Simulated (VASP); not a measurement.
# PbBrF in VASP: further runs

One slab, PbBrF, is run at these levels: PBE; tasks: single point.

Program: VASP 6.6.1. These are calculated values, not measurements. Logs are shortened: lines on timing, memory, paths and dates and some standing lists are left out, and cuts for length are marked.

**1. The structure**

The cell holds a slab with vacuum, 12 atoms: a = 7.573 Å, b = 4.132 Å, c = 15.458 Å, α = 90.00°, β = 90.00°, γ = 89.93°.

The cell was built by a generator and needn't be a form met in nature.

**2. Single point, PBE**

The input, INCAR:

```
PREC = Accurate ; ENCUT = 520
EDIFF = 1E-7 ; ISMEAR = 1
SIGMA = 0.15 ; LREAL = False
LASPH = True ; NELM = 80
ALGO = Fast ; ISIF = 2
LWAVE = False ; LCHARG = False
GGA = PE ; NBANDS = 68
```

The input, KPOINTS:

```
Automatic mesh
0
Gamma
  2 4 1
```

The input, POSCAR:

```
PbBrF
1.0
   -7.5728240000      0.0000000000      0.0000000000
   -0.0053560000      4.1324640000      0.0000000000
    0.0000000000      0.0000000000    -15.4578190000
Pb F Br
4 4 4
Direct
    0.8421913482      0.5801243520      0.9578996235
    0.7920985132      0.4319210040      0.6745550585
    0.1993676773      0.0159948157      0.7970704017
    0.1841248210      0.9951711618      0.5149357746
    0.0022917666      0.0020266359      0.9334867357
    0.9819728229      0.9948916675      0.6567576577
    0.0242867312      0.5102425575      0.8238612446
    0.0061633646      0.4673122379      0.5416870905
    0.3208976650      0.4956050434      0.9419893583
    0.3575750850      0.5412274614      0.6691106294
    0.6457214504      0.0885181335      0.8058849699
    0.6569374094      0.0815196454      0.5428648117
```

Potentials or basis: VASP PAW PBE potentials, release 64 (Pb_d, F, Br).

Launch:

```sh
$ cat potpaw_PBE.64/Pb_d/POTCAR potpaw_PBE.64/F/POTCAR potpaw_PBE.64/Br/POTCAR > POTCAR
$ mpirun -np 1 vasp_std > vasp.out
```

OUTCAR:

```text
PREC = Accurate
   ENCUT = 520
   EDIFF = 1E-7
   ISMEAR = 1
   LREAL = False
   LASPH = True
   NELM = 80
   ISIF = 2
   GGA = PE

 ion  position               nearest neighbor table
   1  0.842  0.580  0.958-   5 2.16   7 2.51   5 2.70  11 3.45   3 4.09
   2  0.792  0.432  0.675-   6 2.32   8 2.62  12 2.70  11 2.71   6 2.75   7 2.92  10 3.32   3 4.00

   3  0.199  0.016  0.797-   7 2.47   7 2.51   5 2.58   6 2.72  10 3.03   9 3.13  10 3.17   9 3.24
                            11 3.40   2 4.00   1 4.09
   4  0.184  0.995  0.515-   8 2.41   8 2.60   6 2.67  10 3.30
   5  0.002  0.002  0.933-   1 2.16   3 2.58   1 2.70
   6  0.982  0.995  0.657-   2 2.32   4 2.67   3 2.72   2 2.75
   7  0.024  0.510  0.824-   3 2.47   1 2.51   3 2.51   2 2.92
   8  0.006  0.467  0.542-   4 2.41   4 2.60   2 2.62
   9  0.321  0.496  0.942-   3 3.13   3 3.24
  10  0.358  0.541  0.669-   3 3.03   3 3.17   4 3.30   2 3.32
  11  0.646  0.089  0.806-   2 2.71   3 3.40   1 3.45
  12  0.657  0.082  0.543-   2 2.70

  LATTYP: Found a simple monoclinic cell.
 ALAT       =     4.1324674709
 B/A-ratio  =     3.7405785064
 C/A-ratio  =     1.8325187199
 COS(beta)  =    -0.0012960780

  Lattice vectors:

 A1 = (  -0.0053560000,   4.1324640000,   0.0000000000)
 A2 = (   0.0000000000,   0.0000000000,  15.4578190000)
 A3 = (   7.5728240000,   0.0000000000,   0.0000000000)

Analysis of symmetry for initial positions (statically):
=====================================================================
 Subroutine PRICEL returns:
 Original cell was already a primitive cell.

 Routine SETGRP: Setting up the symmetry group for a
 simple monoclinic supercell.

 Subroutine GETGRP returns: Found  1 space group operations
 (whereof  1 operations were pure point group operations)
 out of a pool of  4 trial point group operations.

The static configuration has the point symmetry C_1 .

Analysis of symmetry for dynamics (positions and initial velocities):
=====================================================================
 Subroutine PRICEL returns:
 Original cell was already a primitive cell.

 Routine SETGRP: Setting up the symmetry group for a
 simple monoclinic supercell.

 Subroutine GETGRP returns: Found  1 space group operations
 (whereof  1 operations were pure point group operations)
 out of a pool of  4 trial point group operations.

The dynamic configuration has the point symmetry C_1 .

 Subroutine INISYM returns: Found  1 space group operations
 (whereof  1 operations are pure point group operations),
 and found     1 'primitive' translations

----------------------------------------------------------------------------------------

                                     Primitive cell

  volume of cell :     483.7435

  direct lattice vectors                    reciprocal lattice vectors
    -7.572824000  0.000000000  0.000000000    -0.132051134 -0.000171149  0.000000000
    -0.005356000  4.132464000  0.000000000     0.000000000  0.241986379  0.000000000
     0.000000000  0.000000000-15.457819000     0.000000000  0.000000000 -0.064692179

  length of vectors
     7.572824000  4.132467471 15.457819000     0.132051245  0.241986379  0.064692179

  position of ions in fractional coordinates (direct lattice)
     0.842191348  0.580124352  0.957899623
     0.792098513  0.431921004  0.674555058
     0.199367677  0.015994816  0.797070402
     0.184124821  0.995171162  0.514935775
     0.002291767  0.002026636  0.933486736
     0.981972823  0.994891667  0.656757658
     0.024286731  0.510242557  0.823861245
     0.006163365  0.467312238  0.541687090
     0.320897665  0.495605043  0.941989358
     0.357575085  0.541227461  0.669110629
     0.645721450  0.088518134  0.805884970
     0.656937409  0.081519645  0.542864812

  ion indices of the primitive-cell ions
   primitive index   ion index
                 1           1
                 2           2
                 3           3
                 4           4
                 5           5
                 6           6
                 7           7
                 8           8
                 9           9
                10          10
                11          11
                12          12

----------------------------------------------------------------------------------------

 KPOINTS: Automatic mesh

Automatic generation of k-mesh.
 Grid dimensions read from file:
 generate k-points for:    2    4    1

 Generating k-lattice:

  Cartesian coordinates                     Fractional coordinates (reciprocal lattice)
    -0.066025567 -0.000085574  0.000000000     0.500000000  0.000000000  0.000000000
     0.000000000  0.060496595  0.000000000     0.000000000  0.250000000  0.000000000
     0.000000000  0.000000000 -0.064692179     0.000000000  0.000000000  1.000000000

  Length of vectors
     0.066025623  0.060496595  0.064692179

  Shift w.r.t. Gamma in fractional coordinates (k-lattice)
     0.000000000  0.000000000  0.000000000

 Subroutine IBZKPT returns following result:
 ===========================================

 Found      6 irreducible k-points:

 Following reciprocal coordinates:
            Coordinates               Weight
  0.000000  0.000000  0.000000      1.000000
  0.500000  0.000000  0.000000      1.000000
  0.000000  0.250000  0.000000      2.000000
  0.500000  0.250000  0.000000      2.000000
  0.000000  0.500000  0.000000      1.000000
  0.500000  0.500000  0.000000      1.000000
   k-points           NKPTS =      6   k-points in BZ     NKDIM =      6   number of bands    NBANDS=     68
   number of dos      NEDOS =    301   number of ions     NIONS =     12
   total plane-waves  NPLWV = 215040
   dimension x,y,z NGX =    56 NGY =   32 NGZ =  120
   dimension x,y,z NGXF=   112 NGYF=   64 NGZF=  240
   ions per type =               4   4   4
   NGX,Y,Z   is equivalent  to a cutoff of  12.29, 12.87, 12.91 a.u.
   NGXF,Y,Z  is equivalent  to a cutoff of  24.59, 25.75, 25.81 a.u.
 SYSTEM =  unknown system
   PREC   = accura    normal or accurate (medium, high low for compatibility)
   ISTART =      0    job   : 0-new  1-cont  2-samecut
   ICHARG =      2    charge: 1-file 2-atom 10-const
   ISPIN  =      1    spin polarized calculation?
   LNONCOLLINEAR =      F non collinear calculations
   LSORBIT =      F    spin-orbit coupling
   LASPH  =      T    aspherical Exc in radial PAW
   ENCUT  =  520.0 eV  38.22 Ry    6.18 a.u.  14.08  7.68 28.74*2*pi/ulx,y,z
   NELM   =     80;   NELMIN=  2; NELMDL= -5     # of ELM steps
   EDIFF  = 0.1E-06   stopping-criterion for ELM
   LREAL  =      F    real-space projection
   EDIFFG = 0.1E-05   stopping-criterion for IOM
   NSW    =      0    number of steps for IOM
   IBRION =     -1    ionic relax: 0-MD 1-quasi-New 2-CG
   NFREE  =      0    steps in history (QN), initial steepest desc. (CG)
   ISIF   =      2    stress and relaxation
   ISYM   =      2    0-nonsym 1-usesym 2-fastsym
   POTIM  = 0.5000    time-step for ionic-motion
   TEBEG  =    0.0;   TEEND  =   0.0 temperature during run
   PSTRESS=    0.0 pullay stress
   NELECT =     112.0000    total number of electrons
   NUPDOWN=      -1.0000    fix difference up-down
   EMIN   =  10.00;   EMAX   =-10.00  energy-range for DOS
   EFERMI =   0.00;   METHOD = LEGACY
   ISMEAR =     1;   SIGMA  =   0.15  broadening in eV -4-tet -1-fermi 0-gaus
   EFERMI_NEDOS =   21; number of points for ismear=-14 and -15
   IALGO  =     68    algorithm
   IMIX   =      4    mixing-type and parameters
     AMIX     =   0.40;   BMIX     =  1.00
     AMIX_MAG =   1.60;   BMIX_MAG =  1.00
  volume/ion in A,a.u.               =      40.31       272.04
  Fermi-wavevector in a.u.,A,eV,Ry     =   1.005254  1.899655 13.749170  1.010535
  Thomas-Fermi vector in A             =   2.137922
   LORBIT       =      0    0 simple, 1 ext, 2 COOP (PROOUT), +10 PAW based schemes
   GGA     = PE    functional components
   LHFCALC =     F    Hartree Fock is set to
   AEXX    =    0.0000 exact exchange contribution
   IVDW    =     0    specifies the selected vdW correction
   LEPSILON=     F    determine dielectric tensor
   LRPA    =     F    only Hartree local field effects (RPA)
 non-spin polarized calculation
 RMM-DIIS sequential band-by-band and
 Methfessel and Paxton  Order N= 1 SIGMA  =   0.15
  energy-cutoff  :      520.00
  volume of cell :      483.74
 maximum number of plane-waves:     13064
   NGX = 29   NGY = 15   NGZ = 57

 number of electron     111.9999991 magnetization

 Free energy of the ion-electron system (eV)
  ---------------------------------------------------
  ext. energy  EPLUGINS =         0.00000000
  ---------------------------------------------------
  free energy    TOTEN  =       -44.71342073 eV

  energy without entropy =      -44.72558601  energy(sigma->0) =      -44.71747582

 E-fermi :  -0.2291     XC(G=0):  -6.1074

 val. band max:       -0.3128449641   @ k =   0.5000   0.0000   0.0000
 cond. band min:       1.4687636792   @ k =   0.5000   0.0000   0.0000
 fundamental gap:      1.7816086433
 Fermi energy:        -0.2290698016

 k-point     1 :       0.0000    0.0000    0.0000
  band No.  band energies     occupation
      1     -23.0905      2.00000
      2     -22.5164      2.00000
      3     -22.2767      2.00000
      4     -22.1337      2.00000
      5     -17.7290      2.00000
      6     -17.7201      2.00000
[... 60 lines left out ...]
     67       5.2902      0.00000
     68       5.4137      0.00000
[... 353 lines left out ...]
     67       5.3584      0.00000
     68       5.6068      0.00000

------------------------ aborting loop because EDIFF is reached ----------------------------------------

  FORCE on cell =-STRESS in cart. coord.  units (eV):
  Direction    XX          YY          ZZ          XY          YZ          ZX
  --------------------------------------------------------------------------------------
  -------------------------------------------------------------------------------------
  Total        0.2042282      5.3034786      1.1512064     -1.6974307      0.3325070      0.3825527
  in kB        0.6764118     17.5653273      3.8128405     -5.6219565      1.1012760      1.2670295
  external PRESSURE =       7.3515265 kB  Pullay stress =       0.0000000 kB

 VOLUME and BASIS-vectors are now :
 -----------------------------------------------------------------------------
  energy-cutoff  :      520.00
  volume of cell :      483.74
      direct lattice vectors                 reciprocal lattice vectors
    -7.572824000  0.000000000  0.000000000    -0.132051134 -0.000171149  0.000000000
    -0.005356000  4.132464000  0.000000000     0.000000000  0.241986379  0.000000000
     0.000000000  0.000000000-15.457819000     0.000000000  0.000000000 -0.064692179

 POSITION                                       TOTAL-FORCE (eV/Angst)
 -----------------------------------------------------------------------------------
     -6.38087      2.39734    -14.80704        -0.444053     -0.840530      1.528507
     -6.00074      1.78490    -10.42715        -0.509440      1.495877      0.566542
     -1.50986      0.06610    -12.32097        -0.263813     -0.030056     -0.794774
     -1.39968      4.11251     -7.95978         0.763889     -0.080053     -2.065586
     -0.01737      0.00837    -14.42967         0.534552      0.768377     -0.601289
     -7.44164      4.11135    -10.15204        -1.040190     -0.171437     -0.023646
     -0.18665      2.10856    -12.73510         1.180320      0.133032      0.158581
     -0.04918      1.93115     -8.37330        -1.205422      0.226459      1.013442
     -2.43276      2.04807    -14.56110        -0.521735      0.153682     -0.425162
     -2.71075      2.23660    -10.34299         0.333465      0.036332      0.879781
     -4.89041      0.36580    -12.45722         0.233044     -0.942337     -1.542942
     -4.97531      0.33688     -8.39151         0.939384     -0.749346      1.306546
 -----------------------------------------------------------------------------------
    total drift:                                0.000012      0.000951     -0.000685

  FREE ENERGIE OF THE ION-ELECTRON SYSTEM (eV)
  ---------------------------------------------------
  free  energy   TOTEN  =       -44.7134207261 eV

  energy  without entropy=      -44.7255860146  energy(sigma->0) =      -44.71747582
```

Run time: 7.7 min. Hardware: 1 thread of Intel Xeon Platinum 8559C (Emerald Rapids), shared host; peak memory 0.57 GiB.

Results:

```
Free energy            : -44.7134 eV
Largest force          : 2.204 eV/Å
Band gap on the k mesh : 1.78 eV, direct
```

Forces in eV/Å, atoms in the order of the input:
```
Pb  -0.444 -0.841  1.529
Pb  -0.509  1.496  0.567
Pb  -0.264 -0.030 -0.795
Pb   0.764 -0.080 -2.066
F    0.535  0.768 -0.601
F   -1.040 -0.171 -0.024
F    1.180  0.133  0.159
F   -1.205  0.226  1.013
Br  -0.522  0.154 -0.425
Br   0.333  0.036  0.880
Br   0.233 -0.942 -1.543
Br   0.939 -0.749  1.307
```

Caveat: spin-orbit coupling is left out, which as a rule narrows the gap of such compounds by several tenths of an eV.

**3. Single point, PBE**

The input, INCAR:

```
SYSTEM = PbBrF
PREC = Accurate
ENCUT = 520
EDIFF = 1E-6
ISMEAR = 1
SIGMA = 0.15
LREAL = .False.
LASPH = .True.
NELM = 60
ALGO = Fast
ISIF = 2
LWAVE = .False.
LCHARG = .False.
GGA = PE
NBANDS = 68
```

The input, KPOINTS:

```
Automatic mesh
0
Gamma
  2 4 1
  0 0 0
```

The input, POSCAR:

```
PbBrF
1.0
   -7.5728240000      0.0000000000      0.0000000000
   -0.0053560000      4.1324640000      0.0000000000
    0.0000000000      0.0000000000    -15.4578190000
Pb F Br
4 4 4
Direct
    0.8438074566      0.5828307276      0.9578945128
    0.7901685538      0.4338334224      0.6745103562
    0.2015531650      0.0185501918      0.7991309123
    0.1828603856      0.9933688473      0.5146979014
    0.9952533843      0.0204042915      0.9334490202
    0.9914381427      0.9802909354      0.6533230205
    0.0152355268      0.5011271726      0.8257190746
    0.0196741806      0.4760815823      0.5340869239
    0.3239767162      0.4989446974      0.9423282806
    0.3554420602      0.5483263738      0.6664594792
    0.6456345375      0.0876174602      0.8092430763
    0.6574075900      0.0696460998      0.5418804555
```

Potentials or basis: VASP PAW PBE potentials, release 64 (Pb_d, F, Br).

Launch:

```sh
$ cat potpaw_PBE.64/Pb_d/POTCAR potpaw_PBE.64/F/POTCAR potpaw_PBE.64/Br/POTCAR > POTCAR
$ mpirun -np 1 vasp_std > vasp.out
```

It took 6.6 min on 1 thread of Intel Xeon Platinum 8559C (Emerald Rapids), shared host; peak memory 0.57 GiB.

Results (log left out):

```yaml
Free_energy: -45.3019 eV
Largest_force: 1.956 eV/Å
Band_gap_on_the_k_mesh: 2.17 eV, direct
```

Forces on the atoms (eV/Å):
```
Pb  -0.393 -0.802  1.439
Pb  -0.526  1.008  0.687
Pb  -0.254 -0.070 -0.694
Pb   0.640 -0.180 -1.839
F    0.374  0.484 -0.628
F   -0.700  0.239  0.011
F    0.916  0.411  0.185
F   -0.725  0.144  0.734
Br  -0.347  0.204 -0.311
Br   0.181 -0.068  0.567
Br   0.191 -0.805 -1.144
Br   0.642 -0.565  0.993
```

Levels at points of the mesh, in eV from the valence-band top:
| k point | band 54 | band 55 | band 56 | band 57 | band 58 | band 59 |
| --- | --- | --- | --- | --- | --- | --- |
| (0.00, 0.00, 0.00) | -0.24 | -0.20 | -0.02 | 2.21 | 2.49 | 2.87 |
| (0.50, 0.00, 0.00) | -0.26 | -0.04 | 0.00 | 2.17 | 2.23 | 2.45 |
| (0.00, 0.50, 0.00) | -0.48 | -0.31 | -0.23 | 2.40 | 2.55 | 2.70 |
| (0.50, 0.50, 0.00) | -0.41 | -0.35 | -0.25 | 2.29 | 2.32 | 2.68 |

Caveat: spin-orbit coupling is left out, which as a rule narrows the gap of such compounds by several tenths of an eV. PBE gaps usually lie below the measured ones, often by a third to a half.

**4. Single point, PBE**

The input, INCAR:

```
PREC = Accurate
ENCUT = 520
EDIFF = 1E-7
ISMEAR = 1
SIGMA = 0.15
LREAL = False
LASPH = True
NELM = 100
ALGO = Fast
ISIF = 2
LWAVE = False
LCHARG = False
GGA = PE
NBANDS = 68
```

The input, KPOINTS:

```
regular mesh
0
Gamma
  2 4 1
```

The input, POSCAR:

```
PbBrF
1.0
   -7.5728240000      0.0000000000      0.0000000000
   -0.0053560000      4.1324640000      0.0000000000
    0.0000000000      0.0000000000    -15.4578190000
Pb F Br
4 4 4
Direct
    0.8463489581      0.5851937246      0.9573159060
    0.7880072398      0.4368674476      0.6742712539
    0.2035396362      0.0207539618      0.8012616786
    0.1809429058      0.9927595256      0.5150627006
    0.9841839700      0.0472388870      0.9351775952
    0.0048298180      0.9732334026      0.6484738888
    0.9998898281      0.5013652872      0.8261648037
    0.0393777716      0.4826486087      0.5241724593
    0.3276247321      0.5045866098      0.9438373551
    0.3538274590      0.5554381115      0.6634554978
    0.6460276146      0.0833785848      0.8134329300
    0.6566378959      0.0550378660      0.5400036706
```

Launch:

```sh
$ cat potpaw_PBE.64/Pb_d/POTCAR potpaw_PBE.64/F/POTCAR potpaw_PBE.64/Br/POTCAR > POTCAR
$ mpirun -np 1 vasp_std > vasp.out
```

It took 8.3 min on 1 thread of Intel Xeon Platinum 8559C (Emerald Rapids), shared host; peak memory 0.57 GiB.

It converged, with:

```
Free energy            : -45.8472 eV
Largest force          : 1.398 eV/Å
Band gap on the k mesh : 2.45 eV, direct
```

Forces on the atoms (eV/Å):
```
Pb  -0.162 -0.674  1.148
Pb  -0.290  0.621  0.736
Pb  -0.280 -0.038 -0.609
Pb   0.167 -0.269 -1.362
F    0.037  0.129 -0.600
F   -0.323  0.408 -0.026
F    0.427  0.581  0.262
F   -0.004  0.152  0.479
Br  -0.063  0.239 -0.092
Br  -0.003 -0.175  0.107
Br   0.214 -0.633 -0.626
Br   0.280 -0.342  0.583
```

Levels at points of the mesh, in eV from the valence-band top:
| k point | band 54 | band 55 | band 56 | band 57 | band 58 | band 59 |
| --- | --- | --- | --- | --- | --- | --- |
| (0.00, 0.00, 0.00) | -0.23 | -0.15 | -0.06 | 2.68 | 2.96 | 3.21 |
| (0.50, 0.00, 0.00) | -0.22 | -0.06 | 0.00 | 2.45 | 2.62 | 2.87 |
| (0.00, 0.50, 0.00) | -0.53 | -0.29 | -0.26 | 2.88 | 2.97 | 3.21 |
| (0.50, 0.50, 0.00) | -0.46 | -0.31 | -0.28 | 2.66 | 2.78 | 3.20 |

Caveat: spin-orbit coupling is left out, which as a rule narrows the gap of such compounds by several tenths of an eV.
